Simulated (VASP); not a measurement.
# BiSb (I4mm) in VASP: single point with PBE

Aim: the single point of BiSb with PBE.

All numbers are computed with VASP 6.6.1; they aren't measurements. Logs are shortened: lines on timing, memory, paths and dates and some standing lists are left out, and cuts for length are marked.

**1. The cell of the first run**

It takes space group I4mm (No. 107, tetragonal). Conventional cell: a = 4.523 Å, b = 4.523 Å, c = 6.396 Å, α = 90.00°, β = 90.00°, γ = 90.00°. Bi (site symmetry 4mm) has 6 Sb at 3.07 to 3.32 Å within 4.0 Å. Within 4.0 Å of Sb (site symmetry 4mm) lie 6 Bi at 3.07 to 3.32 Å.

**2. Single point, PBE (mode frozen in, largest shift 0.08 Å)**

INCAR

```
ALGO = Normal
EDIFF = 1E-6
ENCUT = 520
GGA = PE
ISIF = 2
ISMEAR = 1
LASPH = True
LCHARG = False
LREAL = False
LWAVE = False
NBANDS = 17
NELM = 80
PREC = Accurate
SIGMA = 0.15
```

KPOINTS

```
k-points
0
Gamma
  12 12 12
```

POSCAR

```
BiSb
1.0
    0.0000000000      3.1979406162      3.1979406162
    3.1979406162      0.0000000000      3.1979406162
    3.1979406162      3.1979406162      0.0000000000
Bi Sb
1 1
Direct
    0.0072876697     -0.0072876697      0.0072876697
    0.4874919504      0.5125080496      0.4874919504
```

Potentials or basis: VASP PAW PBE potentials, release 64 (Bi_d, Sb).

Launch:

```console
> cat potpaw_PBE.64/Bi_d/POTCAR potpaw_PBE.64/Sb/POTCAR > POTCAR
> mpirun -np 1 vasp_std > vasp.out
```

OUTCAR:

```text
EDIFF = 1E-6
   ENCUT = 520
   GGA = PE
   ISIF = 2
   ISMEAR = 1
   LASPH = True
   LREAL = False
   NELM = 80
   PREC = Accurate

 ion  position               nearest neighbor table
   1  0.007  0.993  0.007-   2 3.07   2 3.20   2 3.20   2 3.20   2 3.20   2 3.32
   2  0.487  0.513  0.487-   1 3.07   1 3.20   1 3.20   1 3.20   1 3.20   1 3.32

  LATTYP: Found a face centered cubic cell.
 ALAT       =     6.3958812324

  Lattice vectors:

 A1 = (   0.0000000000,   3.1979406162,   3.1979406162)
 A2 = (   3.1979406162,   0.0000000000,   3.1979406162)
 A3 = (   3.1979406162,   3.1979406162,   0.0000000000)

Analysis of symmetry for initial positions (statically):
=====================================================================
 Subroutine PRICEL returns:
 Original cell was already a primitive cell.

 Routine SETGRP: Setting up the symmetry group for a
 face centered cubic supercell.

 Subroutine GETGRP returns: Found  8 space group operations
 (whereof  8 operations were pure point group operations)
 out of a pool of 48 trial point group operations.

The static configuration has the point symmetry C_4v.

Analysis of symmetry for dynamics (positions and initial velocities):
=====================================================================
 Subroutine PRICEL returns:
 Original cell was already a primitive cell.

 Routine SETGRP: Setting up the symmetry group for a
 face centered cubic supercell.

 Subroutine GETGRP returns: Found  8 space group operations
 (whereof  8 operations were pure point group operations)
 out of a pool of 48 trial point group operations.

The dynamic configuration has the point symmetry C_4v.

 Subroutine INISYM returns: Found  8 space group operations
 (whereof  8 operations are pure point group operations),
 and found     1 'primitive' translations

----------------------------------------------------------------------------------------

                                     Primitive cell

  volume of cell :      65.4096

  direct lattice vectors                    reciprocal lattice vectors
     0.000000000  3.197940616  3.197940616    -0.156350621  0.156350621  0.156350621
     3.197940616  0.000000000  3.197940616     0.156350621 -0.156350621  0.156350621
     3.197940616  3.197940616  0.000000000     0.156350621  0.156350621 -0.156350621

  length of vectors
     4.522570991  4.522570991  4.522570991     0.270807219  0.270807219  0.270807219

  position of ions in fractional coordinates (direct lattice)
     0.007287670  0.992712330  0.007287670
     0.487491950  0.512508050  0.487491950

  ion indices of the primitive-cell ions
   primitive index   ion index
                 1           1
                 2           2

----------------------------------------------------------------------------------------

 KPOINTS: k-points

Automatic generation of k-mesh.
 Grid dimensions read from file:
 generate k-points for:   12   12   12

 Generating k-lattice:

  Cartesian coordinates                     Fractional coordinates (reciprocal lattice)
    -0.013029218  0.013029218  0.013029218     0.083333333  0.000000000  0.000000000
     0.013029218 -0.013029218  0.013029218     0.000000000  0.083333333  0.000000000
     0.013029218  0.013029218 -0.013029218     0.000000000  0.000000000  0.083333333

  Length of vectors
     0.022567268  0.022567268  0.022567268

  Shift w.r.t. Gamma in fractional coordinates (k-lattice)
     0.000000000  0.000000000  0.000000000

 Subroutine IBZKPT returns following result:
 ===========================================

 Found    163 irreducible k-points:

 Following reciprocal coordinates:
            Coordinates               Weight
  0.000000  0.000000  0.000000      1.000000
  0.083333  0.000000  0.000000      8.000000
  0.166667  0.000000  0.000000      8.000000
  0.250000  0.000000  0.000000      8.000000
  0.333333  0.000000  0.000000      8.000000
  0.416667  0.000000  0.000000      8.000000
[... 16 lines left out ...]
  0.083333  0.000000 -0.333333      8.000000
 -0.250000  0.083333  0.000000     16.000000
 [... further k-points ...]
   k-points           NKPTS =    163   k-points in BZ     NKDIM =    163   number of bands    NBANDS=     17
   number of dos      NEDOS =    301   number of ions     NIONS =      2
   total plane-waves  NPLWV =  46656
   dimension x,y,z NGX =    36 NGY =   36 NGZ =   36
   dimension x,y,z NGXF=    72 NGYF=   72 NGZF=   72
   ions per type =               1   1
   NGX,Y,Z   is equivalent  to a cutoff of  13.23, 13.23, 13.23 a.u.
   NGXF,Y,Z  is equivalent  to a cutoff of  26.47, 26.47, 26.47 a.u.
 SYSTEM =  unknown system
   PREC   = accura    normal or accurate (medium, high low for compatibility)
   ISTART =      0    job   : 0-new  1-cont  2-samecut
   ICHARG =      2    charge: 1-file 2-atom 10-const
   ISPIN  =      1    spin polarized calculation?
   LNONCOLLINEAR =      F non collinear calculations
   LSORBIT =      F    spin-orbit coupling
   LASPH  =      T    aspherical Exc in radial PAW
   ENCUT  =  520.0 eV  38.22 Ry    6.18 a.u.   8.41  8.41  8.41*2*pi/ulx,y,z
   NELM   =     80;   NELMIN=  2; NELMDL= -5     # of ELM steps
   EDIFF  = 0.1E-05   stopping-criterion for ELM
   LREAL  =      F    real-space projection
   EDIFFG = 0.1E-04   stopping-criterion for IOM
   NSW    =      0    number of steps for IOM
   IBRION =     -1    ionic relax: 0-MD 1-quasi-New 2-CG
   NFREE  =      0    steps in history (QN), initial steepest desc. (CG)
   ISIF   =      2    stress and relaxation
   ISYM   =      2    0-nonsym 1-usesym 2-fastsym
   POTIM  = 0.5000    time-step for ionic-motion
   TEBEG  =    0.0;   TEEND  =   0.0 temperature during run
   PSTRESS=    0.0 pullay stress
   NELECT =      20.0000    total number of electrons
   NUPDOWN=      -1.0000    fix difference up-down
   EMIN   =  10.00;   EMAX   =-10.00  energy-range for DOS
   EFERMI =   0.00;   METHOD = LEGACY
   ISMEAR =     1;   SIGMA  =   0.15  broadening in eV -4-tet -1-fermi 0-gaus
   EFERMI_NEDOS =   21; number of points for ismear=-14 and -15
   IALGO  =     38    algorithm
   IMIX   =      4    mixing-type and parameters
     AMIX     =   0.40;   BMIX     =  1.00
     AMIX_MAG =   1.60;   BMIX_MAG =  1.00
  volume/ion in A,a.u.               =      32.70       220.70
  Fermi-wavevector in a.u.,A,eV,Ry     =   1.102904  2.084187 16.550093  1.216398
  Thomas-Fermi vector in A             =   2.239354
   LORBIT       =      0    0 simple, 1 ext, 2 COOP (PROOUT), +10 PAW based schemes
   GGA     = PE    functional components
   LHFCALC =     F    Hartree Fock is set to
   AEXX    =    0.0000 exact exchange contribution
   IVDW    =     0    specifies the selected vdW correction
   LEPSILON=     F    determine dielectric tensor
   LRPA    =     F    only Hartree local field effects (RPA)
 non-spin polarized calculation
 Methfessel and Paxton  Order N= 1 SIGMA  =   0.15
  energy-cutoff  :      520.00
  volume of cell :       65.41
 maximum number of plane-waves:      1807
 NGX is ok and might be reduce to    36
   NGX = 17   NGY = 17   NGZ = 17

 number of electron      19.9999997 magnetization

 Free energy of the ion-electron system (eV)
  ---------------------------------------------------
  ext. energy  EPLUGINS =         0.00000000
  ---------------------------------------------------
  free energy    TOTEN  =        -7.97473617 eV

  energy without entropy =       -7.97537091  energy(sigma->0) =       -7.97494775

 E-fermi :   6.6222     XC(G=0):  -9.5670

 val. band max:        6.5595029958   @ k =   0.2500   0.0833   0.0000
 cond. band min:       6.6323553329   @ k =   0.0833  -0.4167   0.1667
 fundamental gap:      0.0728523371
 Fermi energy:         6.6222120643

 k-point     1 :       0.0000    0.0000    0.0000
  band No.  band energies     occupation
      1     -16.2900      2.00000
      2     -16.2867      2.00000
      3     -16.2841      2.00000
      4     -16.2800      2.00000
      5     -16.2800      2.00000
      6      -6.1141      2.00000
[... 9 lines left out ...]
     16      11.8363      0.00000
     17      13.3064      0.00000

 k-point     2 :       0.0833    0.0000    0.0000
  band No.  band energies     occupation
      1     -16.2902      2.00000
      2     -16.2870      2.00000
      3     -16.2838      2.00000
      4     -16.2797      2.00000
      5     -16.2795      2.00000
      6      -6.0490      2.00000
[... 9 lines left out ...]
     16      11.9402      0.00000
     17      13.8737      0.00000

 k-point     3 :       0.1667    0.0000    0.0000
  band No.  band energies     occupation
      1     -16.2910      2.00000
      2     -16.2880      2.00000
      3     -16.2828      2.00000
      4     -16.2789      2.00000
      5     -16.2783      2.00000
      6      -5.8558      2.00000
[... 9 lines left out ...]
     16      12.2903      0.00000
     17      15.0925      0.00000

 k-point     4 :       0.2500    0.0000    0.0000
  band No.  band energies     occupation
      1     -16.2923      2.00000
      2     -16.2895      2.00000
      3     -16.2816      2.00000
      4     -16.2775      2.00000
      5     -16.2764      2.00000
      6      -5.5429      2.00000
[... 9 lines left out ...]
     16      12.8888      0.00000
     17      16.5475      0.00000
[... 343 lines left out ...]
      1     -16.2939      2.00000
      2     -16.2914      2.00000
      3     -16.2806      2.00000
      4     -16.2754      2.00000
      5     -16.2735      2.00000
      6      -4.9352      2.00000
[... 9 lines left out ...]
     16      15.0214      0.00000
     17      16.4516      0.00000

 k-point    23 :       0.0833    0.0000   -0.3333
  band No.  band energies     occupation
      1     -16.2944      2.00000
      2     -16.2911      2.00000
      3     -16.2796      2.00000
      4     -16.2755      2.00000
      5     -16.2742      2.00000
      6      -4.9367      2.00000
[... 9 lines left out ...]
     16      15.0467      0.00000
     17      16.4500      0.00000

 k-point    24 :      -0.2500    0.0833    0.0000
  band No.  band energies     occupation
      1     -16.2926      2.00000
      2     -16.2901      2.00000
      3     -16.2817      2.00000
      4     -16.2770      2.00000
      5     -16.2749      2.00000
      6      -5.3627      2.00000
[... 9 lines left out ...]
     16      14.0438      0.00000
     17      15.7622      0.00000

 [... further k-points ...]

------------------------ aborting loop because EDIFF is reached ----------------------------------------

  FORCE on cell =-STRESS in cart. coord.  units (eV):
  Direction    XX          YY          ZZ          XY          YZ          ZX
  --------------------------------------------------------------------------------------
  -------------------------------------------------------------------------------------
  Total        0.0166920      0.2609174      0.0166920      0.0000000      0.0000000      0.0000000
  in kB        0.4088624      6.3910545      0.4088624      0.0000000      0.0000000      0.0000000
  external PRESSURE =       2.4029265 kB  Pullay stress =       0.0000000 kB

 VOLUME and BASIS-vectors are now :
 -----------------------------------------------------------------------------
  energy-cutoff  :      520.00
  volume of cell :       65.41
      direct lattice vectors                 reciprocal lattice vectors
     0.000000000  3.197940616  3.197940616    -0.156350621  0.156350621  0.156350621
     3.197940616  0.000000000  3.197940616     0.156350621 -0.156350621  0.156350621
     3.197940616  3.197940616  0.000000000     0.156350621  0.156350621 -0.156350621

 POSITION                                       TOTAL-FORCE (eV/Angst)
 -----------------------------------------------------------------------------------
      3.19794      0.04661      3.19794         0.000000      0.268526      0.000000
      3.19794      3.11794      3.19794         0.000000     -0.268526      0.000000
 -----------------------------------------------------------------------------------
    total drift:                                0.000000     -0.000267      0.000000

  FREE ENERGIE OF THE ION-ELECTRON SYSTEM (eV)
  ---------------------------------------------------
  free  energy   TOTEN  =        -7.9747361665 eV

  energy  without entropy=       -7.9753709128  energy(sigma->0) =       -7.97494775
```

Wall time 3.7 min (1 thread of AMD EPYC 7R43 (Zen 3), shared host); peak memory 0.31 GiB.

Results:

```
Free energy            : -7.9747 eV
Pressure               : 0.2 GPa
Largest force          : 0.269 eV/Å
Band gap on the k mesh : zero (band 10 reaches 6.65 eV, above the bottom of band 11 at 6.43 eV)
```

Forces in eV/Å, atoms in the order of the input:
```
Bi   0.000  0.269  0.000
Sb   0.000 -0.269  0.000
```

Stress tensor (GPa, compression positive):
```
0.04 0.00 0.00
0.00 0.64 0.00
0.00 0.00 0.04
```

Levels at points of the mesh, in eV from the Fermi level:
| k point | band 8 | band 9 | band 10 | band 11 | band 12 | band 13 |
| --- | --- | --- | --- | --- | --- | --- |
| (0.00, 0.00, 0.00) | -1.49 | -1.43 | -1.43 | 3.08 | 3.08 | 3.20 |
| (0.50, 0.00, 0.00) | -0.74 | -0.47 | -0.41 | -0.19 | 0.08 | 0.25 |
| (0.50, 0.50, 0.00) | -5.13 | -3.23 | -3.21 | 2.45 | 5.08 | 5.11 |
| (0.50, 0.00, 0.50) | -5.06 | -3.23 | -3.23 | 2.55 | 5.04 | 5.04 |

Caveat: the cell differs from its parent crystal (mode frozen in, largest shift 0.08 Å); spin-orbit coupling is left out, which moves the levels of the heavy elements.
